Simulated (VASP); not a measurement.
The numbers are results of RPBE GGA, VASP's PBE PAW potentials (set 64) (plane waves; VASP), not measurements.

Input for VASP

**INCAR**
```
ALGO = Normal
EDIFF = 1E-7
ENCUT = 520
GGA = RP
ISIF = 2
ISMEAR = 0
LASPH = T
LCHARG = F
LMAXMIX = 4
LREAL = F
LWAVE = F
NELM = 100
PREC = Accurate
SIGMA = 0.05
SYSTEM = TlCl
```

**POSCAR**
```
TlCl
1.0
  4.1183428134   0.0000000000   0.0000000000
  0.0000000000   4.1183428134   0.0000000000
  0.0000000000   0.0000000000   4.1183428134
Tl Cl
1 1
Cartesian
  0.0000000000   0.0000000000   0.0000000000
  2.0591714067   2.0591714067   2.0591714067
```

### KPOINTS
```
Automatic mesh
0
Gamma
7 7 7
0 0 0
```

POTCAR, in this order: Tl_d Cl (PBE.64 set). Program: vasp_std.

The resulting files:

### OUTCAR
```
 ion  position               nearest neighbor table
   1  0.000  0.000  0.000-
   2  0.500  0.500  0.500-
  LATTYP: Found a simple cubic cell.
 ALAT       =     4.1183428134
 Subroutine PRICEL returns:
 Original cell was already a primitive cell.
 Subroutine GETGRP returns: Found 48 space group operations
The static configuration has the point symmetry O_h .
The dynamic configuration has the point symmetry O_h .
 Subroutine INISYM returns: Found 48 space group operations
 Subroutine IBZKPT returns following result:
 Found     20 irreducible k-points:

 Following reciprocal coordinates:
            Coordinates               Weight
  0.000000  0.000000  0.000000      1.000000
  0.142857  0.000000  0.000000      6.000000
  0.285714  0.000000  0.000000      6.000000
  0.428571  0.000000  0.000000      6.000000
  0.142857  0.142857  0.000000     12.000000
  0.285714  0.142857  0.000000     24.000000
  0.428571  0.142857  0.000000     24.000000
  0.285714  0.285714  0.000000     12.000000
  0.428571  0.285714  0.000000     24.000000
  0.428571  0.428571  0.000000     12.000000
  0.142857  0.142857  0.142857      8.000000
  0.285714  0.142857  0.142857     24.000000
  0.428571  0.142857  0.142857     24.000000
  0.285714  0.285714  0.142857     24.000000
  0.428571  0.285714  0.142857     48.000000
  0.428571  0.428571  0.142857     24.000000
  0.285714  0.285714  0.285714      8.000000
  0.428571  0.285714  0.285714     24.000000
  0.428571  0.428571  0.285714     24.000000
  0.428571  0.428571  0.428571      8.000000
   k-points           NKPTS =     20   k-points in BZ     NKDIM =     20   number of bands    NBANDS=     14
   number of dos      NEDOS =    301   number of ions     NIONS =      2
   total plane-waves  NPLWV =  32768
   dimension x,y,z NGX =    32 NGY =   32 NGZ =   32
   dimension x,y,z NGXF=    64 NGYF=   64 NGZF=   64
   ions per type =               1   1
   PREC   = accura    normal or accurate (medium, high low for compatibility)
   ISTART =      0    job   : 0-new  1-cont  2-samecut
   ICHARG =      2    charge: 1-file 2-atom 10-const
   ISPIN  =      1    spin polarized calculation?
   LNONCOLLINEAR =      F non collinear calculations
   LSORBIT =      F    spin-orbit coupling
   INIWAV =      1    electr: 0-lowe 1-rand  2-diag
   ENCUT  =  520.0 eV  38.22 Ry    6.18 a.u.   7.66  7.66  7.66*2*pi/ulx,y,z
   NELM   =    100;   NELMIN=  2; NELMDL= -5     # of ELM steps
   EDIFF  = 0.1E-06   stopping-criterion for ELM
   LREAL  =      F    real-space projection
   NLSPLINE    = F    spline interpolate recip. space projectors
   LMAXMIX     =    4 max onsite mixed and CHGCAR
   VOSKOWN=      0    Vosko Wilk Nusair interpolation
   EDIFFG = 0.1E-05   stopping-criterion for IOM
   NSW    =      0    number of steps for IOM
   NBLOCK =      1;   KBLOCK =      1    inner block; outer block
   IBRION =     -1    ionic relax: 0-MD 1-quasi-New 2-CG
   NFREE  =      0    steps in history (QN), initial steepest desc. (CG)
   ISIF   =      2    stress and relaxation
   ISYM   =      2    0-nonsym 1-usesym 2-fastsym
   TEIN   =    0.0    initial temperature
   TEBEG  =    0.0;   TEEND  =   0.0 temperature during run
   SMASS  =  -3.00    Nose mass-parameter (am)
   PSTRESS=    0.0 pullay stress
   NELECT =      20.0000    total number of electrons
   EFERMI =   0.00;   METHOD = LEGACY
   ISMEAR =     0;   SIGMA  =   0.05  broadening in eV -4-tet -1-fermi 0-gaus
   IALGO  =     38    algorithm
   LDIAG  =      T    sub-space diagonalisation (order eigenvalues)
   IMIX   =      4    mixing-type and parameters
     AMIX     =   0.40;   BMIX     =  1.00
     AMIX_MAG =   1.60;   BMIX_MAG =  1.00
...
```

**OSZICAR**
```
       N       E                     dE             d eps       ncg     rms          rms(c)
DAV:   1     0.990438572077E+02    0.99044E+02   -0.99831E+03   592   0.123E+03
DAV:   2    -0.140892096674E+01   -0.10045E+03   -0.96894E+02   722   0.247E+02
DAV:   3    -0.612021889068E+01   -0.47113E+01   -0.47050E+01   602   0.473E+01
DAV:   4    -0.615608060649E+01   -0.35862E-01   -0.35860E-01   716   0.509E+00
DAV:   5    -0.615660309837E+01   -0.52249E-03   -0.52249E-03   650   0.588E-01    0.293E+00
DAV:   6    -0.555714717331E+01    0.59946E+00   -0.10976E+00   644   0.563E+00    0.210E+00
DAV:   7    -0.550339477379E+01    0.53752E-01   -0.31406E-01   584   0.261E+00    0.137E+00
DAV:   8    -0.550861110199E+01   -0.52163E-02   -0.58083E-02   584   0.166E+00    0.314E-01
DAV:   9    -0.550735574359E+01    0.12554E-02   -0.84181E-03   686   0.441E-01    0.190E-01
DAV:  10    -0.550839563749E+01   -0.10399E-02   -0.22142E-03   572   0.290E-01    0.753E-02
DAV:  11    -0.550840430711E+01   -0.86696E-05   -0.49658E-05   784   0.525E-02    0.236E-02
DAV:  12    -0.550841301106E+01   -0.87040E-05   -0.21681E-05   590   0.344E-02    0.601E-03
DAV:  13    -0.550841249106E+01    0.52000E-06   -0.76317E-06   656   0.139E-02    0.178E-03
DAV:  14    -0.550841255196E+01   -0.60898E-07   -0.30018E-07   584   0.370E-03
   1 F= -.55084126E+01 E0= -.55084126E+01  d E =-.195208E-13
```

OUTCAR:
```
------------------------ aborting loop because EDIFF is reached ----------------------------------------
  FORCE on cell =-STRESS in cart. coord.  units (eV):
  Direction    XX          YY          ZZ          XY          YZ          ZX
  --------------------------------------------------------------------------------------
  Total       -0.3282556     -0.3282556     -0.3282556     -0.0000000     -0.0000000     -0.0000000
  in kB       -7.5293103     -7.5293103     -7.5293103     -0.0000000     -0.0000000     -0.0000000
  external PRESSURE =      -7.5293103 kB  Pullay stress =       0.0000000 kB
  volume of cell :       69.85
      direct lattice vectors                 reciprocal lattice vectors
     4.118342813  0.000000000  0.000000000     0.242816114  0.000000000  0.000000000
     0.000000000  4.118342813  0.000000000     0.000000000  0.242816114  0.000000000
     0.000000000  0.000000000  4.118342813     0.000000000  0.000000000  0.242816114
  FREE ENERGIE OF THE ION-ELECTRON SYSTEM (eV)
  ---------------------------------------------------
  free  energy   TOTEN  =        -5.5084125520 eV

  energy  without entropy=       -5.5084125520  energy(sigma->0) =       -5.50841255
```
(Selected blocks of OUTCAR.)

The compound is TlCl in the CsCl type structure. This cell is one point of a volume scan, at 1.06 of the reference volume.
